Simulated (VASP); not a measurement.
Computed with r2SCAN meta-GGA, VASP's PBE PAW potentials (set 64) (plane waves; VASP 6.6.1).

VASP input:

KPOINTS_OPT:
```
k-points along high-symmetry lines
20
Line-mode
Reciprocal
  0.000000   0.000000   0.000000 ! GAMMA
  0.500000   0.000000   0.000000 ! M

  0.500000   0.000000   0.000000 ! M
  0.333333   0.333333   0.000000 ! K

  0.333333   0.333333   0.000000 ! K
  0.000000   0.000000   0.000000 ! GAMMA
```

File KPOINTS:
```
Automatic mesh
0
Gamma
7 7 1
0 0 0
```

### INCAR
```
NEDOS = 601
LMIXTAU = .TRUE.
METAGGA = R2SCAN
LCHARG = .FALSE.
LMAXMIX = 4
SYSTEM = Te
PREC = Accurate
LASPH = .TRUE.   # aspherical one-centre terms
ENCUT = 400   # plane-wave cut-off (eV)
LREAL = .FALSE.   # projection in real space or not
EDIFF = 1E-7   # SCF stop (eV)
LORBIT = 11   # lm-projected
LWAVE = .FALSE.
ALGO = Normal   # blocked Davidson
ISMEAR = -5   # tetrahedra, Bloechl
NELM = 100
ISIF = 2   # forces and stress, cell fixed
```

File POSCAR:
```
Te
1
    4.9540395003    -0.0000000159    -0.0000000000
   -2.4770191632     4.2903233355     0.0000000000
   -0.0000000000     0.0000000000    12.0521995975
Te
2
Direct
  0.6666670000   0.3333330000   0.5302496614
  0.3333330000   0.6666670000   0.4697503386
```

POTCAR, in this order: Te (PBE.64 set). Program: vasp_std.

What VASP printed:

OSZICAR:
```
       N       E                     dE             d eps       ncg     rms          rms(c)
DAV:   1     0.177386761537E+02    0.17739E+02   -0.31098E+03   160   0.655E+02
DAV:   2    -0.464514372585E+02   -0.64190E+02   -0.62794E+02   246   0.107E+02
DAV:   3    -0.520822123363E+02   -0.56308E+01   -0.55527E+01   228   0.427E+01
DAV:   4    -0.522006692041E+02   -0.11846E+00   -0.11821E+00   188   0.646E+00
DAV:   5    -0.522040741716E+02   -0.34050E-02   -0.34049E-02   240   0.126E+00    0.759E+00
DAV:   6    -0.516355475452E+02    0.56853E+00   -0.83494E-02   174   0.261E+00    0.533E+00
DAV:   7    -0.491929372187E+02    0.24426E+01   -0.86107E-01   184   0.557E+00    0.245E+00
DAV:   8    -0.501221011840E+02   -0.92916E+00   -0.46662E-01   160   0.515E+00    0.961E-01
DAV:   9    -0.501194658038E+02    0.26354E-02   -0.85975E-03   190   0.677E-01    0.313E-01
DAV:  10    -0.501142012685E+02    0.52645E-02   -0.92669E-02   160   0.253E+00    0.597E-01
DAV:  11    -0.500226653520E+02    0.91536E-01   -0.28339E-02   160   0.168E+00    0.448E-01
DAV:  12    -0.500413909505E+02   -0.18726E-01   -0.43995E-03   164   0.658E-01    0.325E-01
DAV:  13    -0.500708141580E+02   -0.29423E-01   -0.18108E-02   160   0.130E+00    0.973E-02
DAV:  14    -0.500665600978E+02    0.42541E-02   -0.36552E-03   160   0.644E-01    0.402E-02
DAV:  15    -0.500676037777E+02   -0.10437E-02   -0.11854E-03   160   0.394E-01    0.200E-02
DAV:  16    -0.500712175418E+02   -0.36138E-02   -0.25766E-03   160   0.473E-01    0.461E-02
DAV:  17    -0.500713678850E+02   -0.15034E-03   -0.10875E-03   160   0.354E-01    0.684E-02
DAV:  18    -0.500717403593E+02   -0.37247E-03   -0.51964E-04   160   0.238E-01    0.484E-02
DAV:  19    -0.500713707374E+02    0.36962E-03   -0.58978E-04   160   0.330E-01    0.250E-02
DAV:  20    -0.500710989197E+02    0.27182E-03   -0.36660E-04   160   0.272E-01    0.292E-02
DAV:  21    -0.500713860324E+02   -0.28711E-03   -0.32417E-04   160   0.196E-01    0.288E-02
DAV:  22    -0.500715016132E+02   -0.11558E-03   -0.39022E-04   160   0.217E-01    0.289E-02
DAV:  23    -0.500714888461E+02    0.12767E-04   -0.36017E-04   160   0.213E-01    0.160E-02
DAV:  24    -0.500716049500E+02   -0.11610E-03   -0.24851E-04   160   0.176E-01    0.140E-02
DAV:  25    -0.500715671493E+02    0.37801E-04   -0.89073E-05   160   0.110E-01    0.130E-02
DAV:  26    -0.500715009160E+02    0.66233E-04   -0.68188E-05   160   0.108E-01    0.114E-02
DAV:  27    -0.500715930783E+02   -0.92162E-04   -0.19233E-04   160   0.149E-01    0.103E-02
DAV:  28    -0.500716013451E+02   -0.82668E-05   -0.13309E-06   174   0.143E-02    0.961E-03
DAV:  29    -0.500715940284E+02    0.73167E-05   -0.26052E-06   160   0.231E-02    0.913E-03
DAV:  30    -0.500716076785E+02   -0.13650E-04   -0.10349E-05   160   0.434E-02    0.647E-03
DAV:  31    -0.500716172067E+02   -0.95282E-05   -0.28858E-06   160   0.221E-02    0.644E-03
DAV:  32    -0.500716169842E+02    0.22249E-06   -0.31964E-08   136   0.256E-03    0.642E-03
DAV:  33    -0.500716185681E+02   -0.15839E-05   -0.83984E-07   160   0.109E-02    0.617E-03
DAV:  34    -0.500716191983E+02   -0.63018E-06   -0.13082E-06   160   0.156E-02    0.525E-03
DAV:  35    -0.500716193633E+02   -0.16496E-06   -0.41355E-07   160   0.101E-02    0.481E-03
DAV:  36    -0.500716194303E+02   -0.67007E-07   -0.35859E-07   160   0.878E-03
   1 F= -.50071619E+02 E0= -.50071619E+02  d E =0.000000E+00
       N       E                     dE             ncg
       N       E                     dE             ncg
       N       E                     dE             ncg
       N       E                     dE             ncg
       N       E                     dE             ncg
       N       E                     dE             ncg
       N       E                     dE             ncg
       N       E                     dE             ncg
```

File OUTCAR:
```
------------------------ aborting loop because EDIFF is reached ----------------------------------------
  FORCE on cell =-STRESS in cart. coord.  units (eV):
  Direction    XX          YY          ZZ          XY          YZ          ZX
  --------------------------------------------------------------------------------------
  Total        0.0229821      0.0229821     -0.0107813      0.0000000      0.0000000     -0.0000000
  in kB        0.1437425      0.1437425     -0.0674322      0.0000000      0.0000000     -0.0000000
  external PRESSURE =       0.0733509 kB  Pullay stress =       0.0000000 kB
  volume of cell :      256.16
      direct lattice vectors                 reciprocal lattice vectors
     4.954039500 -0.000000016  0.000000000     0.201855476  0.116541305  0.000000000
    -2.477019163  4.290323336  0.000000000     0.000000001  0.233082666  0.000000000
     0.000000000  0.000000000 12.052199597     0.000000000  0.000000000  0.082972406
 POSITION                                       TOTAL-FORCE (eV/Angst)
 -----------------------------------------------------------------------------------
      2.47702      1.43011      6.39067        -0.000000      0.000000     -0.001986
     -0.00000      2.86022      5.66152         0.000000     -0.000000      0.001986
 -----------------------------------------------------------------------------------
    total drift:                                0.000000      0.000000      0.000000
  FREE ENERGIE OF THE ION-ELECTRON SYSTEM (eV)
  ---------------------------------------------------
  free  energy   TOTEN  =       -50.0716194303 eV

  energy  without entropy=      -50.0716194303  energy(sigma->0) =      -50.07161943

 total charge

# of ion       s       p       d       tot
------------------------------------------
    1        1.441   1.837   0.031   3.309
    2        1.441   1.837   0.031   3.309
--------------------------------------------------
tot          2.882   3.674   0.062   6.618
```
(Selected blocks of OUTCAR.)

The cell holds a wide vacuum, so values per volume refer to the whole cell. On the 7×7 mesh, which misses K, every level is either full or empty, but with the k-points of the path included the sheet has no gap. The energy, forces and stress are those of the mesh alone.

The cell is a hypothetical buckled honeycomb sheet of tellurium with vacuum, not the chain structure of bulk tellurium. It was run without spin polarization or spin–orbit coupling.
